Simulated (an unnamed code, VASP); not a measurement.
# CuF: VASP beside the unnamed code, part 2 of 2

One calculation is typed for both programs; each brings its own data sets. How far apart do they land? The cell is generated by rule, not measured, and may not be a known phase. The cell is taken from a series of runs on this material, whose earlier steps may have relaxed, scaled, displaced or heated it; both programs get it as it stands.

VASP 6.6.1 and the unnamed code.

So far. Step 3 (unnamed code: single point, PBEsol, pair 1): The run ends at a pressure of 0.00 GPa.

The structure was built from a prototype and need not be the compound's stable phase.

### Step 7. The unnamed code: single point, PBEsol, pair 2

Level of this step: the unnamed code beside VASP: Kohn-Sham DFT, plane waves, PBEsol (unnamed code).

The same cell, functional, mesh and smearing now go to the unnamed code, which takes its cutoff from its data sets.

The cell is taken from a series of runs on this material, whose earlier steps may have relaxed, scaled, displaced or heated it; both programs get it as it stands.

File input.yaml:

```yaml
crystal:
  lattice:
    - [2.7533824351, -2.4657e-06, 0.0]
    - [-1.3766890822, 2.384500368, 0.0]
    - [0.0, 0.0, 6.7521585394]
  atoms:
    - { symbol: Cu, position: [0.2872020522, 0.5744041044, 0.047034047] }
    - { symbol: Cu, position: [0.7127979478, 0.4255958956, 0.547034047] }
    - { symbol: F, position: [0.3178789543, 0.6357579087, 0.327965953] }
    - { symbol: F, position: [0.6821210457, 0.3642420913, 0.827965953] }
kpoints:
  mp_grid: { grid: [15, 15, 6] }
hamiltonian:
  xc: pbesol
scf:
  occupations: { method: methfessel_paxton, width: 0.15 }
output:
  forces: true
  stress: true
  eigenvalues: true
```

Started as:

```
> dft run input.yaml --threads 4 --pin off --max-ram 7168MiB --backend cpu --events-out ev --progress --plain --runs-dir out
```

Numbers of over 12 decimals in the logs are rounded to 6 here.

The program printed:

```text
[...]
Crystal: 4 atoms, lattice volume = 44.331 Å³
Basis set: ecut = 420 eV, 857 PW (Γ), exchange–correlation on 40×40×96 points (8 copies of the dense FFT grid, shifted against one another)
Bands: 32, of which v1, the nominal top of the filled ones, is band 26 counted from 1 (25 counted from 0)
Symmetry: 4 space group operations
[...]
k-points: 256 of 1350 (time reversal used)
[...]
k-point 0: bands = [... 22 lower, 9.1239, 9.1331, 9.2358, 9.8802, 10.0495, 13.2527, 15.7938, 21.6001, ... 2 higher]
  k-point 1: bands = [... 22 lower, 9.1417, 9.1815, 9.2285, 9.8342, 10.1717, 12.8169, 16.2863, 20.8818, ... 2 higher]
  k-point 2: bands = [... 22 lower, 9.1616, 9.2096, 9.3316, 9.7061, 10.5514, 11.9899, 17.2982, 19.6842, ... 2 higher]
  k-point 255: bands = [... 22 lower, 9.2404, 9.2404, 9.6798, 9.6798, 13.7527, 13.7527, 19.4865, 19.4865, ... 2 higher]
[key lines of the parts left out:]
SCF converged after 7 iterations
Free energy (F): -14776.260322 eV
Fermi energy:    10.091028 eV
P = ⅓ Tr σ = 0.6541 GPa (6.541 kbar)
```

Elapsed: 7.2 s, on 4 threads of Arm Neoverse V2, shared host.

The run ends at a pressure of 0.65 GPa, with forces up to 0.16 eV/Å.

### Step 8. Differences

What differs besides the data sets and the points named for the pairs above, as far as they apply: the data sets hold 52 valence electrons in the unnamed code (on its default PAW (the set named soft_2) files) and 36 in VASP. Total energies have different zeros and are not compared.

Both answers:

```csv
quantity,unnamed code,VASP,difference
pressure (GPa),0.65,0.79,-0.13
```

Forces (eV/Å; atoms numbered as in POSCAR):

```csv
atom,"unnamed code x, y, z","VASP x, y, z"
Cu1,"0.000, -0.012, 0.161","0.000, -0.005, 0.120"
Cu2,"0.000, 0.012, 0.161","0.000, 0.005, 0.120"
F3,"0.000, -0.007, -0.161","0.000, 0.009, -0.120"
F4,"0.000, 0.007, -0.161","0.000, -0.009, -0.120"
```

The forces differ by 25 meV/Å r.m.s., which is 36.1 % of the r.m.s. force of 0.069 eV/Å (both taken over all components).

### Step 9. VASP: single point, PBEsol, pair 3

A single point takes one fixed geometry, so differences don't come from the geometry; what else differs is listed under the comparison.

File INCAR:

```
SYSTEM = CuF
PREC = Accurate
ENCUT = 600
EDIFF = 1E-06
NELM = 120
ISMEAR = 1
SIGMA = 0.15
LREAL = .FALSE.
ALGO = Normal
GGA = PS
NBANDS = 24
LASPH = .TRUE.
LORBIT = 11
LWAVE = .FALSE.
LCHARG = .FALSE.
ISIF = 2
GGA_COMPAT = .FALSE.
KPAR = 2
```

File POSCAR:

```
CuF
1.0
    2.7533824351     -0.0000024657      0.0000000000
   -1.3766890822      2.3845003680      0.0000000000
    0.0000000000      0.0000000000      6.7521585394
Cu F
2 2
Direct
    0.2662332880      0.5324665760      0.0470340470
    0.7337667118      0.4675334238      0.5470340470
    0.3108542365      0.6217084731      0.3279659530
    0.6891457633      0.3782915267      0.8279659530
```

File KPOINTS:

```
Automatic mesh
0
Gamma
15 15 6
0 0 0
```

Potentials, in the order of the species: Cu and F (PBE family, release 64).

Started as:

```
> mpirun -np 2 vasp_std
```

The program printed:

```text
[... set-up lines as in an earlier step ...]
 entering main loop
       N       E                     dE             d eps       ncg     rms          rms(c)
DAV:   1     0.367840068780E+03    0.36784E+03   -0.19631E+04 12616   0.264E+03
DAV:   2     0.281695790838E+02   -0.33967E+03   -0.32051E+03 12520   0.465E+02
DAV:   3    -0.170379441059E+02   -0.45208E+02   -0.43890E+02 16016   0.193E+02
DAV:   4    -0.182655031134E+02   -0.12276E+01   -0.12257E+01 14976   0.328E+01
[...]
DAV:  11    -0.160233864510E+02    0.19281E-03   -0.81366E-04 19152   0.666E-01    0.256E-02
DAV:  12    -0.160233952550E+02   -0.88040E-05   -0.10259E-04 16744   0.109E-01    0.985E-03
DAV:  13    -0.160233945342E+02    0.72075E-06   -0.57906E-06 15176   0.336E-02
   1 F= -.16023395E+02 E0= -.16025219E+02  d E =0.547318E-02
```

Parts of OUTCAR (step 9):

```text
  Total        0.2522798      0.3219215      0.4940923      0.0000001      0.0000000      0.0000000
  in kB        9.1177295     11.6346752     17.8571572      0.0000023      0.0000000      0.0000000
  external PRESSURE =      12.8698539 kB  Pullay stress =       0.0000000 kB

 POSITION                                       TOTAL-FORCE (eV/Angst)
 -----------------------------------------------------------------------------------
      0.00000      1.26967      0.31758         0.000000      0.040360      0.262144
      1.37669      1.11483      3.69366        -0.000000     -0.040360      0.262144
      0.00000      1.48246      2.21448         0.000000      0.004126     -0.262144
      1.37669      0.90203      5.59056        -0.000000     -0.004126     -0.262144
 -----------------------------------------------------------------------------------
    total drift:                                0.000000      0.000001     -0.000718

  FREE ENERGIE OF THE ION-ELECTRON SYSTEM (eV)
  ---------------------------------------------------
  free  energy   TOTEN  =       -16.0233945342 eV

  energy  without entropy=      -16.0288677144  energy(sigma->0) =      -16.02521893

[... 2 parts as in an earlier step ...]

[... 1 further part left out ...]
[key lines of the parts left out:]
E-fermi :   4.1207
```

The run ends at a pressure of 1.29 GPa, with forces up to 0.27 eV/Å.

### Step 10. The unnamed code: single point, PBEsol, pair 3

The same cell, functional, mesh and smearing now go to the unnamed code, which takes its cutoff from its data sets.

The cell is taken from a series of runs on this material, whose earlier steps may have relaxed, scaled, displaced or heated it; both programs get it as it stands.

input.yaml, the sections that differ from step 7:

```yaml
crystal:
  lattice:
    - [2.7533824351, -2.4657e-06, 0.0]
    - [-1.3766890822, 2.384500368, 0.0]
    - [0.0, 0.0, 6.7521585394]
  atoms:
    - { symbol: Cu, position: [0.266233288, 0.5324665761, 0.047034047] }
    - { symbol: Cu, position: [0.733766712, 0.4675334239, 0.547034047] }
    - { symbol: F, position: [0.3108542366, 0.6217084732, 0.327965953] }
    - { symbol: F, position: [0.6891457634, 0.3782915268, 0.827965953] }
# kpoints, hamiltonian, scf, output: as in step 7
```

Started as:

```
> dft run input.yaml --threads 4 --pin off --max-ram 7168MiB --backend cpu --events-out ev --progress --plain --runs-dir out
```

The program printed:

```text
[...]
Crystal: 4 atoms, lattice volume = 44.331 Å³
Basis set: ecut = 420 eV, 857 PW (Γ), exchange–correlation on 40×40×96 points (8 copies of the dense FFT grid, shifted against one another)
Bands: 32, of which v1, the nominal top of the filled ones, is band 26 counted from 1 (25 counted from 0)
Symmetry: 4 space group operations
[...]
k-points: 256 of 1350 (time reversal used)
[...]
k-point 0: bands = [... 22 lower, 9.1086, 9.1677, 9.1908, 9.9664, 10.0437, 13.2783, 15.8064, 21.6383, ... 2 higher]
  k-point 1: bands = [... 22 lower, 9.1139, 9.1875, 9.2269, 9.9172, 10.1711, 12.8427, 16.2982, 20.9090, ... 2 higher]
  k-point 2: bands = [... 22 lower, 9.1294, 9.1742, 9.3833, 9.7803, 10.5622, 12.0151, 17.3093, 19.7018, ... 2 higher]
  k-point 255: bands = [... 22 lower, 9.2421, 9.2421, 9.6698, 9.6698, 13.7981, 13.7981, 19.4395, 19.4395, ... 2 higher]
[key lines of the parts left out:]
SCF converged after 7 iterations
Free energy (F): -14776.258836 eV
Fermi energy:    10.136605 eV
P = ⅓ Tr σ = 1.1071 GPa (11.071 kbar)
```

Wall time 6.9 s (4 threads of Arm Neoverse V2, shared host).

The run ends at a pressure of 1.11 GPa, with forces up to 0.29 eV/Å.

### Step 11. Comparison

What differs besides the data sets and the points named for the pairs above, as far as they apply: the data sets hold 52 valence electrons in the unnamed code (on its default PAW (the set named soft_2) files) and 36 in VASP. Total energies have different zeros and are not compared.

Compared:

```csv
quantity,unnamed code,VASP,difference
pressure (GPa),1.11,1.29,-0.18
```

Forces (eV/Å; atoms numbered as in POSCAR):

```csv
atom,"unnamed code x, y, z","VASP x, y, z"
Cu1,"0.000, 0.036, 0.292","0.000, 0.040, 0.262"
Cu2,"0.000, -0.036, 0.292","0.000, -0.040, 0.262"
F3,"0.000, -0.014, -0.292","0.000, 0.004, -0.262"
F4,"0.000, 0.014, -0.292","0.000, -0.004, -0.262"
```

The forces differ by 19 meV/Å r.m.s., which is 12.2 % of the r.m.s. force of 0.152 eV/Å (both taken over all components).

### Step 12. What came out

```json
{
 "r.m.s. force difference (single point, PBEsol, pair 1)": "33 meV/Å",
 "r.m.s. force difference (single point, PBEsol, pair 2)": "25 meV/Å",
 "r.m.s. force difference (single point, PBEsol, pair 3)": "19 meV/Å"
}
```

The r.m.s. force difference is 33 meV/Å (single point, PBEsol, pair 1), beyond the 12 meV/Å picked in this series as the mark of a large difference. The data sets hold unlike numbers of valence electrons (52 in the unnamed code and 36 in VASP), so part of the differences may come from the potentials. Single point, PBEsol, pair 1, VASP with the data sets Cu_sv_GW and F and a cutoff of 700 eV: r.m.s. force difference goes from 33 to 9.7 meV/Å; the difference in pressure goes from -0.27 to 2.8 GPa. What causes the difference of the single point, PBEsol, pair 2 pair stays open here. What causes the difference of the single point, PBEsol, pair 3 pair stays open here. 5 further pairs of this series are not shown here. How closely two codes agree says nothing of how well the functional describes the real material.

[Lines on the potential files, build, host, timing and source positions are cut from VASP's logs without a mark.]

[Logs are printed without paths, hosts, clocks, repeated set-up lines and the standing remarks that a program may print on its own settings, such as how far it seeks lower states.]

[Hosts, paths, dates, database ids (printed as entryN), source tags and the programs' standing remarks are cut or masked in the printed files.]

[VASP runs that did not converge can be left out without a line of their own.]
